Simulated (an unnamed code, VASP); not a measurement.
# One calculation of Hf2CO2, two programs

Contents of INCAR:

```
SYSTEM = Hf2CO2
PREC = Accurate
ENCUT = 520
EDIFF = 1E-6
ISMEAR = 0
SIGMA = 0.04
LREAL = .FALSE.
LASPH = .TRUE.
NELM = 100
ALGO = Fast
ISIF = 2
LWAVE = .FALSE.
LCHARG = .FALSE.
LDIPOL = .TRUE.
IDIPOL = 3
DIPOL = 0.5 0.5 0.617
GGA = PS
IVDW = 13
NBANDS = 26
```

File KPOINTS:

```
regular mesh
0
G
  12 12 1
  0 0 0
```

Contents of POSCAR:

```
Hf2CO2
1.0
    3.1809039431      0.0000000000      0.0000000000
   -1.5904519716      2.7547436217      0.0000000000
    0.0000000000      0.0000000000     25.9000000000
O Hf C
2 2 1
Direct
    0.3333333333      0.6666666667      0.5268555804
    0.0000000000      0.0000000000      0.7068125243
    0.0000000000      0.0000000000      0.5637040239
    0.3333333333      0.6666666667      0.6698058162
    0.6666666667      0.3333333333      0.6167518960
```

Input for the unnamed code:

```yaml
crystal:
  lattice:
    - [3.1809039431, 0.0, 0.0]
    - [-1.5904519716, 2.7547436217, 0.0]
    - [0.0, 0.0, 25.9]
  atoms:
    - { symbol: O, position: [0.3333333333, 0.6666666667, 0.5268555804] }
    - { symbol: Hf, position: [0.0, 0.0, 0.5637040239] }
    - { symbol: C, position: [0.6666666667, 0.3333333333, 0.616751896] }
    - { symbol: Hf, position: [0.3333333333, 0.6666666667, 0.6698058162] }
    - { symbol: O, position: [0.0, 0.0, 0.7068125243] }
basis:
  ecutwfc: 420
kpoints:
  mp_grid: { grid: [12, 12, 1] }
hamiltonian:
  xc: pbesol
  dispersion: d4
  pseudopotentials: { kind: paw, paw: { folder: soft_1 } }
scf:
  occupations: { method: gaussian, width: 0.04 }
  n_extra_bands: 7
  max_iter: 160
output:
  forces: true
  eigenvalues: true
  write_density: true
  write_potential: true
  elf: true
  volumetric_format: npy
efield:
  axis: 3
  dipole_correction: true
```

Alike in both runs: task single point; functional PBEsol; dispersion D4; k mesh 12 × 12 × 1; occupations gaussian, width 0.04 eV; no spin polarisation.

|  | VASP | unnamed code |
| --- | --- | --- |
| version | VASP 6.6.1 | unnamed code |
| potentials or method | VASP PAW PBE potentials, release 64 (O, Hf_pv, C) | scalar-relativistic, plane waves, PAW |
| plane-wave cutoff (eV) | 520 | 420 |
| valence electrons in the cell | 36 | 68 |

```tsv
	VASP	unnamed code	unnamed code less VASP
gap on the k mesh at the Fermi level (eV)	0.80	0.75	-0.044
least direct gap on the mesh (eV)	1.88	1.87	-0.017
rms of the force components (eV/Å)	0.068	0.020	-0.0482
```

With one functional, cell and mesh, what is left measures potentials, basis and numerics. The two sets of potentials don't hold the same shells in valence. The unnamed code warned: «pseudo_functional_mismatch».

Caveats: the PAW data sets were made with another functional, which shifts forces and pressure a little (VASP); spin-orbit coupling is left out, which moves the levels of the heavy elements.

How long it took:

|  | unnamed code | VASP |
| --- | --- | --- |
| wall time | 14 s | not given |
| run on | 2 threads | 1 core |
| processor | Intel Xeon Platinum 8259CL (Skylake/Cascade Lake) | Intel Xeon 6975P-C (Granite Rapids) |
| launch command | `dft run input.yaml --threads 2 --pin off --max-ram 5120MiB --backend cpu --events-out ev --progress --plain --runs-dir out` | `mpirun -np 1 vasp_std > vasp.out` |

Each time is that of a single run on a host shared with other jobs, which can slow it. A run may also have computed things that aren't shown. The unnamed code was a development build.
